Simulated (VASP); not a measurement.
BP (zinc blende): the PBEsol gap over mesh and path against the volume, with the cell scaled uniformly; PBEsol's own equilibrium is at 11.552 Å³/atom. VASP (PAW), 520 eV cut-off, 11×11×11 Γ-centred mesh, Gaussian smearing of 0.050 eV, potentials B P.  Fit the value as a straight line in ln V.

| V (Å³/atom) | PBEsol gap over mesh and path (eV) |
|---|---|
| 10.512 | 0.970 |
| 10.858 | 1.022 |
| 11.205 | 1.071 |
| 11.552 | 1.117 |
| 11.898 | 1.155 |
| 12.245 | 1.191 |

Q: Fit the rows as the text says and predict the value at 10.165.

A: The slope against ln V is 1.45 eV, the volume deformation potential of this gap. The line misses the rows by up to 0.005 and gives 0.926 at 10.165. The run gave 0.916, -0.010 from the line.

Left out are failed runs and those whose mesh is unfit for this quantity.

The compound is BP in the zinc blende structure.
